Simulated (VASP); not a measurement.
Si:

```
Si
1.0
     3.84928    0.00000    0.00000
     0.00000    5.44370    0.00000
     0.00000    0.00000    3.84928
Si
4
Direct
  0.00000 0.00000 0.00000
  0.50000 0.50000 0.50000
  0.00000 0.25000 0.50000
  0.50000 0.75000 0.00000
```

```yaml
Program: VASP 6.6.1
Task: relaxation of cell and atoms
Functional: PBE
Potentials_or_basis: VASP PAW PBE potentials, release 64 (Si)
Cutoff: 600 eV
k_mesh: 6 × 5 × 6
Occupations: gaussian, width 0.02 eV
Spin: no spin polarisation
```

At the start: pressure 1.3 GPa; volume 20.16 Å³/atom.

Where does the relaxation end?

Over 5 steps the energy falls by 8.2 meV/atom and the volume is 20.44 Å³/atom (+1.4 %); space group Imma (No. 74, to 0.05 Å).

The path:
| step | energy change (eV) | largest force (eV/Å) | pressure (GPa) | volume (Å³) |
| --- | --- | --- | --- | --- |
| 1 | 0.0000 | 0.0000 | 1.29 | 80.66 |
| 2 | -0.0209 | 0.0000 | 0.46 | 81.33 |
| 3 | -0.0213 | 0.0000 | 0.45 | 81.35 |
| 4 | -0.0242 | 0.0000 | 0.34 | 81.45 |
| 5 | -0.0328 | 0.0000 | 0.01 | 81.75 |

Final structure:
```
Si
1.0
     3.84928    0.00000    0.00000
     0.00000    5.44370    0.00000
     0.00000    0.00000    3.90124
Si
4
Direct
  0.00000 0.00000 0.00000
  0.50000 0.50000 0.50000
  0.00000 0.25000 0.50000
  0.50000 0.75000 0.00000
```

Caveat: the run breaks the cell's symmetry a little.

Timing: the PBE cell relaxation behind this (4 atoms in its input) needed 10 s of wall time on 4 MPI ranks of Intel Xeon 6975P-C (Granite Rapids). Command: `mpirun -np 4 vasp_std > vasp.out`. The host was shared, so the time is rough.
